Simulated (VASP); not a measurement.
The cell holds one Pd (fcc) (210) slab, with vacuum along c, ions free to move until forces fall under 0.03 eV/Å, no reconstruction beyond this cell, dipole correction on.

Given:

```
Pd
1.0
    4.74517     0.00000     0.00000
    3.16344     3.53684     0.00000
    0.00000     0.00000    25.33602
Pd
12
Direct
  0.34527   0.34527   0.31731
  0.65008   0.65008   0.34568
  0.95502   0.95502   0.37852
  0.25074   0.25074   0.41585
  0.55010   0.55010   0.44866
  0.85067   0.85067   0.48294
  0.14933   0.14933   0.51706
  0.44990   0.44990   0.55134
  0.74926   0.74926   0.58415
  0.04498   0.04498   0.62148
  0.34992   0.34992   0.65432
  0.65473   0.65473   0.68269
```

These are PBEsol GGA, VASP's PBE PAW potentials (set 64) (plane waves; VASP) values and carry that method's errors. Run with 400 eV cut-off, 8×8×1 Γ-centred mesh, first-order Methfessel-Paxton smearing of 0.10 eV, potentials Pd.

```json
{
 "surface_energy": "2.07 J/m²",
 "work_function": "4.83 eV",
 "band gap (on the k-mesh)": "none (metal, semimetal or under 0.01 eV)"
}
```

The cell is a thin slab with vacuum, built from Pd (fcc): (210) face.
